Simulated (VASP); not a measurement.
Given:

```yaml
crystal:
  lattice:
    - [0.00000, 2.74637, 2.66398]
    - [2.66398, 0.00000, 2.66398]
    - [2.66398, 2.74637, 0.00000]
  atoms:
    - { symbol: Cd, position: [0.00000, 0.00000, 0.00000] }
    - { symbol: F, position: [0.25000, 0.25000, 0.25000] }
    - { symbol: F, position: [0.75000, 0.75000, 0.75000] }
```

The numbers are results of PBE GGA, VASP's PBE PAW potentials (set 64) (plane waves; VASP), not measurements. Settings: 600 eV cut-off, 6×6×6 Γ-centred mesh, Gaussian smearing of 0.050 eV, potentials Cd F.

**Question.** Give the stress tensor in GPa (positive for a compressed cell).

**Answer.** 
```
7.49  0.00  0.00
0.00  4.22  0.00
0.00  0.00  7.49
```
The pressure is its mean diagonal, 6.40 GPa.

The compound is CdF2 in the fluorite structure. This cell was strained or had an atom moved on purpose.
